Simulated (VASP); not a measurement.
Method: PBE GGA, VASP's PBE PAW potentials (set 64) (plane waves; VASP).

The input files of a VASP run:

### POSCAR
```
Er
1
    1.7914734338    -3.1029225618    -0.0000000000
    1.7914734338     3.1029225618    -0.0000000000
    0.0000000000    -0.0000000000     5.5347515766
Er
2
Direct
  0.3333330000   0.6666670000   0.2500000000
  0.6666670000   0.3333330000   0.7500000000
```

KPOINTS:
```
k-points along high-symmetry lines
10
Line-mode
Reciprocal
  0.000000   0.000000   0.000000 ! GAMMA
  0.000000   0.500000   0.000000 ! M

  0.000000   0.500000   0.000000 ! M
 -0.333333   0.666667   0.000000 ! K

 -0.333333   0.666667   0.000000 ! K
  0.000000   0.000000   0.000000 ! GAMMA

  0.000000   0.000000   0.000000 ! GAMMA
  0.000000   0.000000   0.500000 ! A

  0.000000   0.000000   0.500000 ! A
  0.000000   0.500000   0.500000 ! L

  0.000000   0.500000   0.500000 ! L
 -0.333333   0.666667   0.500000 ! H

 -0.333333   0.666667   0.500000 ! H
  0.000000   0.000000   0.500000 ! A

  0.000000   0.500000   0.500000 ! L
  0.000000   0.500000   0.000000 ! M

 -0.333333   0.666667   0.500000 ! H
 -0.333333   0.666667   0.000000 ! K
```

**INCAR**
```
SYSTEM  =  Er
PREC  =  Accurate; ENCUT  =  400; LREAL  =  .FALSE.
LASPH  =  .TRUE.; ICHARG  =  11
EDIFF  =  1E-7; NELM  =  100; ALGO  =  Normal
LMAXMIX  =  6
ISMEAR  =  0; SIGMA  =  0.05
GGA  =  PE
LWAVE  =  .FALSE.; LCHARG  =  .FALSE.; LORBIT  =  11
```

POTCAR, in this order: Er_3 (PBE.64 set). Program: vasp_std. Read from the step before: CHGCAR.

The run wrote:

File OSZICAR:
```
       N       E                     dE             d eps       ncg     rms          rms(c)
DAV:   1     0.388925159767E+02    0.38893E+02   -0.78691E+03  4047   0.117E+03
DAV:   2    -0.681906193288E+01   -0.45712E+02   -0.44222E+02  3880   0.478E+02
DAV:   3    -0.919241940957E+01   -0.23734E+01   -0.21928E+01  4219   0.567E+01
DAV:   4    -0.927714458975E+01   -0.84725E-01   -0.83216E-01  4112   0.949E+00
DAV:   5    -0.928187958486E+01   -0.47350E-02   -0.45240E-02  4031   0.179E+00
DAV:   6    -0.928206420674E+01   -0.18462E-03   -0.18358E-03  3971   0.384E-01
DAV:   7    -0.928207470446E+01   -0.10498E-04   -0.10490E-04  3973   0.802E-02
DAV:   8    -0.928207549014E+01   -0.78568E-06   -0.78558E-06  3475   0.219E-02
DAV:   9    -0.928207556301E+01   -0.72866E-07   -0.72720E-07  2721   0.586E-03
   1 F= -.92820756E+01 E0= -.92796574E+01  d E =-.483635E-02
```

File OUTCAR:
```
 val. band max:        2.9959695362   @ k =   0.0000   0.5000   0.4444

 cond. band min:       3.0655561466   @ k =   0.0000   0.3333   0.0000



 k-point     1 :       0.0000    0.0000    0.0000
  band No.  band energies     occupation
      1     -22.0288      2.00000
      2     -21.5304      2.00000
      3     -21.5304      2.00000
      4     -21.4265      2.00000
      5     -21.4265      2.00000
      6     -21.3753      2.00000
      7      -2.5047      2.00000
      8       0.7558      2.00000
      9       4.0682      0.00000
     10       4.9038      0.00000
     11       4.9083      0.00000
     12       5.4317      0.00000
     13       5.7064      0.00000

 k-point     2 :       0.0000    0.0556    0.0000
  band No.  band energies     occupation
      1     -22.0229      2.00000
      2     -21.5416      2.00000
      3     -21.5345      2.00000
      4     -21.4386      2.00000
      5     -21.4279      2.00000
      6     -21.3783      2.00000
      7      -2.4319      2.00000
      8       0.8271      2.00000
      9       3.9900      0.00000
     10       4.6964      0.00000
     11       4.9735      0.00000
     12       5.5736      0.00000
     13       5.7787      0.00000

 k-point     3 :       0.0000    0.1111    0.0000
  band No.  band energies     occupation
      1     -22.0057      2.00000
      2     -21.5740      2.00000
      3     -21.5458      2.00000
      4     -21.4729      2.00000
      5     -21.4319      2.00000
      6     -21.3873      2.00000
      7      -2.2175      2.00000
      8       1.0326      2.00000
      9       3.7732      0.00000
     10       4.3050      0.00000
     11       5.1951      0.00000
     12       5.3490      0.00000
     13       5.7854      0.00000

 k-point     4 :       0.0000    0.1667    0.0000
  band No.  band energies     occupation
      1     -21.9782      2.00000
      2     -21.6237      2.00000
      3     -21.5628      2.00000
      4     -21.5244      2.00000
...
```

The 4f electrons are frozen in the core of the lanthanide potential, so 4f levels and their magnetism are missing. Er is a metal: the number of filled bands changes along the path, so the valence and conduction band edges printed above don't enclose a gap. The density is held fixed in this step, so its total energy and stress have no physical meaning.

The compound is Er in the hcp structure. It was relaxed first.
